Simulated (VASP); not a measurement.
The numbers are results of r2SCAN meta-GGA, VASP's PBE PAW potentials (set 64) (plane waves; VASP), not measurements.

Input for VASP

POSCAR:
```
SrBrF
4.2257230
  1.0000001091   0.0000000000   0.0000000000
  0.0000000000   1.0000001091   0.0000000000
  0.0000000000   0.0000000000   1.7445772469
Sr Br F
2 2 2
Direct
  0.0000000000   0.5000000000   0.8152552751
  0.5000000000   0.0000000000   0.1847447249
  0.5000000000   0.0000000000   0.6486419537
  0.0000000000   0.5000000000   0.3513580463
  0.5000000000   0.5000000000   0.0000000000
  0.0000000000   0.0000000000   0.0000000000
```

**KPOINTS_OPT**
```
k-points along high-symmetry lines
6
Line-mode
Reciprocal
  0.000000   0.000000   0.000000 ! GAMMA
  0.000000   0.500000   0.000000 ! X

  0.000000   0.500000   0.000000 ! X
  0.500000   0.500000   0.000000 ! M

  0.500000   0.500000   0.000000 ! M
  0.000000   0.000000   0.000000 ! GAMMA

  0.000000   0.000000   0.000000 ! GAMMA
  0.000000   0.000000   0.500000 ! Z

  0.000000   0.000000   0.500000 ! Z
  0.000000   0.500000   0.500000 ! R

  0.000000   0.500000   0.500000 ! R
  0.500000   0.500000   0.500000 ! A

  0.500000   0.500000   0.500000 ! A
  0.000000   0.000000   0.500000 ! Z

  0.000000   0.500000   0.000000 ! X
  0.000000   0.500000   0.500000 ! R

  0.500000   0.500000   0.000000 ! M
  0.500000   0.500000   0.500000 ! A
```

File KPOINTS:
```
Regular mesh
0
G
  6 6 4
```

**INCAR**
```
LORBIT  =  11   # lm-projected
LREAL  =  .FALSE.   # projection in real space or not
ALGO  =  Normal   # blocked Davidson
METAGGA  =  R2SCAN
NELM  =  100
ISMEAR  =  -5
LWAVE  =  .FALSE.
ISIF  =  2   # forces and stress, cell fixed
LEFG  =  .TRUE.
PREC  =  Accurate
LMAXMIX  =  4   # l cut-off of mixed one-centre charges
ENCUT  =  520   # plane-wave cut-off (eV)
LMIXTAU  =  .TRUE.
LASPH  =  .TRUE.   # aspherical one-centre terms
EDIFF  =  1E-7   # SCF stop (eV)
SYSTEM  =  SrBrF
LCHARG  =  .FALSE.
NEDOS  =  601   # DOS grid
```

POTCAR, in this order: Sr_sv Br F (PBE.64 set). Program: vasp_std.

What VASP printed:

OSZICAR:
```
       N       E                     dE             d eps       ncg     rms          rms(c)
DAV:   1     0.290134395439E+03    0.29013E+03   -0.24469E+04  1680   0.161E+03
DAV:   2    -0.713818620498E+02   -0.36152E+03   -0.35253E+03  2232   0.354E+02
DAV:   3    -0.979141111925E+02   -0.26532E+02   -0.26464E+02  2412   0.911E+01
DAV:   4    -0.988163022052E+02   -0.90219E+00   -0.89930E+00  2600   0.139E+01
DAV:   5    -0.988367942662E+02   -0.20492E-01   -0.20486E-01  2212   0.167E+00    0.183E+01
DAV:   6    -0.892410975378E+02    0.95957E+01   -0.68348E+00  2180   0.145E+01    0.133E+01
DAV:   7    -0.819973411034E+02    0.72438E+01   -0.29734E+00  1876   0.119E+01    0.322E+00
DAV:   8    -0.861391220421E+02   -0.41418E+01   -0.24518E+00  1844   0.106E+01    0.343E+00
DAV:   9    -0.829671184178E+02    0.31720E+01   -0.88302E-01  1744   0.801E+00    0.128E+00
DAV:  10    -0.831457085522E+02   -0.17859E+00   -0.44729E-01  1916   0.565E+00    0.650E-01
DAV:  11    -0.829693081473E+02    0.17640E+00   -0.31678E-01  1788   0.481E+00    0.688E-01
DAV:  12    -0.831728383474E+02   -0.20353E+00   -0.73944E-02  1840   0.229E+00    0.411E-01
DAV:  13    -0.831883628187E+02   -0.15524E-01   -0.15350E-01  1716   0.345E+00    0.399E-01
DAV:  14    -0.832582464375E+02   -0.69884E-01   -0.38208E-02  1752   0.193E+00    0.161E-01
DAV:  15    -0.832581397663E+02    0.10667E-03   -0.55066E-04  2320   0.151E-01    0.131E-01
DAV:  16    -0.832586249458E+02   -0.48518E-03   -0.45406E-04  1876   0.186E-01    0.714E-02
DAV:  17    -0.832585613270E+02    0.63619E-04   -0.61575E-04  2012   0.179E-01    0.317E-02
DAV:  18    -0.832588887141E+02   -0.32739E-03   -0.22822E-04  1808   0.149E-01    0.234E-02
DAV:  19    -0.832589674570E+02   -0.78743E-04   -0.52032E-05  1896   0.622E-02    0.292E-02
DAV:  20    -0.832590760416E+02   -0.10858E-03   -0.74635E-05  1872   0.737E-02    0.105E-02
DAV:  21    -0.832590796207E+02   -0.35791E-05   -0.40091E-06  2264   0.150E-02    0.852E-03
DAV:  22    -0.832590782242E+02    0.13965E-05   -0.22447E-06  1880   0.132E-02    0.290E-03
DAV:  23    -0.832590811888E+02   -0.29646E-05   -0.34724E-06  1960   0.120E-02    0.272E-03
DAV:  24    -0.832590804318E+02    0.75702E-06   -0.36239E-07  1816   0.568E-03    0.213E-03
DAV:  25    -0.832590803973E+02    0.34453E-07   -0.97568E-08  1188   0.261E-03
   1 F= -.83259080E+02 E0= -.83259080E+02  d E =0.000000E+00
       N       E                     dE             ncg
       N       E                     dE             ncg
```

**OUTCAR**
```
------------------------ aborting loop because EDIFF is reached ----------------------------------------
  FORCE on cell =-STRESS in cart. coord.  units (eV):
  Direction    XX          YY          ZZ          XY          YZ          ZX
  --------------------------------------------------------------------------------------
  Total        0.0217619      0.0217619      0.0509593      0.0000000      0.0000000      0.0000000
  in kB        0.2648584      0.2648584      0.6202128      0.0000000      0.0000000      0.0000000
  external PRESSURE =       0.3833099 kB  Pullay stress =       0.0000000 kB
  volume of cell :      131.64
      direct lattice vectors                 reciprocal lattice vectors
     4.225723461  0.000000000  0.000000000     0.236645869  0.000000000  0.000000000
     0.000000000  4.225723461  0.000000000     0.000000000  0.236645869  0.000000000
     0.000000000  0.000000000  7.372100198     0.000000000  0.000000000  0.135646556
 POSITION                                       TOTAL-FORCE (eV/Angst)
 -----------------------------------------------------------------------------------
      0.00000      2.11286      6.01014        -0.000000      0.000000     -0.005920
      2.11286      0.00000      1.36196         0.000000      0.000000      0.005920
      2.11286      0.00000      4.78185        -0.000000      0.000000      0.019987
      0.00000      2.11286      2.59025         0.000000      0.000000     -0.019987
      2.11286      2.11286      0.00000         0.000000     -0.000000     -0.000000
      0.00000      0.00000      0.00000         0.000000      0.000000     -0.000000
 -----------------------------------------------------------------------------------
    total drift:                                0.000000     -0.000000     -0.000000
  FREE ENERGIE OF THE ION-ELECTRON SYSTEM (eV)
  ---------------------------------------------------
  free  energy   TOTEN  =       -83.2590803973 eV

  energy  without entropy=      -83.2590803973  energy(sigma->0) =      -83.25908040

 total charge

# of ion       s       p       d       tot
------------------------------------------
    1        1.996   5.873   0.151   8.021
    2        1.996   5.873   0.151   8.021
    3        1.598   3.355   0.005   4.958
    4        1.598   3.355   0.005   4.958
    5        1.737   4.403   0.000   6.140
    6        1.737   4.403   0.000   6.140
--------------------------------------------------
tot         10.662  27.262   0.313  38.237
```
(Selected blocks of OUTCAR.)

The structure comes from a computed database's SrBrF entry (P4/nmm); how it stands against other phases isn't given here. It was relaxed first.
